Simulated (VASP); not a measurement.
Output of a VASP run:

**OSZICAR**
```
       N       E                     dE             d eps       ncg     rms          rms(c)
DAV:   1     0.257733015859E+03    0.25773E+03   -0.20219E+04  5904   0.192E+03
DAV:   2    -0.107652274593E+03   -0.36539E+03   -0.35453E+03  6280   0.540E+02
DAV:   3    -0.123675210167E+03   -0.16023E+02   -0.15300E+02  7244   0.104E+02
DAV:   4    -0.124085426444E+03   -0.41022E+00   -0.39931E+00  7168   0.146E+01
DAV:   5    -0.124094216418E+03   -0.87900E-02   -0.88592E-02  7020   0.194E+00    0.409E+01
DAV:   6    -0.113180822615E+03    0.10913E+02   -0.19973E+01  7652   0.385E+01    0.106E+01
DAV:   7    -0.111343209602E+03    0.18376E+01   -0.17778E+00  6644   0.102E+01    0.361E+00
DAV:   8    -0.112316141908E+03   -0.97293E+00   -0.93454E-01  6208   0.698E+00    0.209E+00
DAV:   9    -0.112407785891E+03   -0.91644E-01   -0.69938E-02  6576   0.231E+00    0.604E-01
DAV:  10    -0.112401663623E+03    0.61223E-02   -0.31591E-02  6632   0.136E+00    0.384E-01
DAV:  11    -0.112409239759E+03   -0.75761E-02   -0.31045E-02  6484   0.119E+00    0.203E-01
DAV:  12    -0.112413373373E+03   -0.41336E-02   -0.28587E-03  6244   0.427E-01    0.924E-02
DAV:  13    -0.112414704557E+03   -0.13312E-02   -0.11761E-03  6600   0.230E-01    0.311E-02
DAV:  14    -0.112414965308E+03   -0.26075E-03   -0.10608E-04  6424   0.902E-02    0.194E-02
DAV:  15    -0.112415040605E+03   -0.75297E-04   -0.20278E-05  6488   0.324E-02    0.123E-02
DAV:  16    -0.112415061985E+03   -0.21380E-04   -0.25716E-05  6028   0.400E-02    0.322E-03
DAV:  17    -0.112415075298E+03   -0.13312E-04   -0.45885E-06  6116   0.210E-02    0.144E-03
DAV:  18    -0.112415072670E+03    0.26280E-05   -0.45193E-07  5432   0.699E-03    0.579E-04
DAV:  19    -0.112415073443E+03   -0.77362E-06   -0.21280E-07  4404   0.328E-03    0.717E-04
DAV:  20    -0.112415073431E+03    0.12759E-07   -0.56632E-08  3024   0.208E-03
   1 F= -.11241507E+03 E0= -.11241507E+03  d E =0.000000E+00
       N       E                     dE             ncg
```

**OUTCAR**
```
------------------------ aborting loop because EDIFF is reached ----------------------------------------
  FORCE on cell =-STRESS in cart. coord.  units (eV):
  Direction    XX          YY          ZZ          XY          YZ          ZX
  --------------------------------------------------------------------------------------
  Total        0.0661574      0.0661574     -0.0887941      0.0000000     -0.0000000      0.0000000
  in kB        2.8179469      2.8179472     -3.7821475      0.0000000     -0.0000000      0.0000000
  external PRESSURE =       0.6179155 kB  Pullay stress =       0.0000000 kB
  volume of cell :       37.61
      direct lattice vectors                 reciprocal lattice vectors
     3.054745912  0.000000000  0.000000000     0.327359469  0.189001066  0.000000000
    -1.527372956  2.645487729  0.000000000     0.000000000  0.378002131  0.000000000
     0.000000000  0.000000000  4.654523744     0.000000000  0.000000000  0.214844752
 POSITION                                       TOTAL-FORCE (eV/Angst)
 -----------------------------------------------------------------------------------
      0.00000      0.00000      0.00000         0.000000      0.000000      0.000000
     -0.00000      1.76366      1.18289        -0.000000      0.000000     -0.008261
      1.52737      0.88183      3.47163         0.000000     -0.000000      0.008261
 -----------------------------------------------------------------------------------
    total drift:                               -0.000000      0.000000      0.000000
  FREE ENERGIE OF THE ION-ELECTRON SYSTEM (eV)
  ---------------------------------------------------
  free  energy   TOTEN  =      -112.4150734306 eV

  energy  without entropy=     -112.4150734306  energy(sigma->0) =     -112.41507343

 total charge

# of ion       s       p       d       tot
------------------------------------------
    1        0.893   1.595   0.000   2.488
    2        2.333   6.359   3.386  12.079
    3        2.333   6.359   3.386  12.079
--------------------------------------------------
tot          5.558  14.314   6.773  26.645
```
(Selected blocks of OUTCAR.)

**POSCAR**
```
W2C
1
    3.0547459117     0.0000000000     0.0000000000
   -1.5273729558     2.6454877285    -0.0000000000
   -0.0000000000    -0.0000000000     4.6545237440
C W
1 2
Direct
  0.0000000000   0.0000000000   0.0000000000
  0.3333330000   0.6666670000   0.2541377525
  0.6666670000   0.3333330000   0.7458622475
```

Task: Write an INCAR and KPOINTS that could have produced this output.

Result: Several could match; the one computed here: the input of the run itself, r2SCAN meta-GGA, plane waves, VASP's PBE PAW potentials (set 64).

**INCAR**
```
SYSTEM  =  W2C
PREC  =  Accurate; ENCUT  =  520; LREAL  =  .False.
LASPH  =  .True.
EDIFF  =  1E-7; NELM  =  100; ALGO  =  Normal
LMAXMIX  =  6; LMIXTAU  =  .True.
ISMEAR  =  -5
METAGGA  =  R2SCAN
ISIF  =  2
LWAVE  =  .False.; LCHARG  =  .False.; LORBIT  =  11
NEDOS  =  601
```

**KPOINTS**
```
K-points
0
Gamma
 13 13 8
```

KPOINTS_OPT:
```
k-points along high-symmetry lines
6
Line-mode
Reciprocal
  0.000000   0.000000   0.000000 ! GAMMA
  0.500000   0.000000   0.000000 ! M

  0.500000   0.000000   0.000000 ! M
  0.333333   0.333333   0.000000 ! K

  0.333333   0.333333   0.000000 ! K
  0.000000   0.000000   0.000000 ! GAMMA

  0.000000   0.000000   0.000000 ! GAMMA
  0.000000   0.000000   0.500000 ! A

  0.000000   0.000000   0.500000 ! A
  0.500000   0.000000   0.500000 ! L

  0.500000   0.000000   0.500000 ! L
  0.333333   0.333333   0.500000 ! H

  0.333333   0.333333   0.500000 ! H
  0.000000   0.000000   0.500000 ! A

  0.500000   0.000000   0.500000 ! L
  0.500000   0.000000   0.000000 ! M

  0.333333   0.333333   0.500000 ! H
  0.333333   0.333333   0.000000 ! K
```

POTCAR, in this order: C W_sv (PBE.64 set). Program: vasp_std.

For a metal the tetrahedron method with Blöchl corrections gives inexact stress and forces.

The structure was generated: W2C was put into the CdI2 type (P-3m1), which need not be its known phase. It was relaxed first, which changed the volume by -12 %.
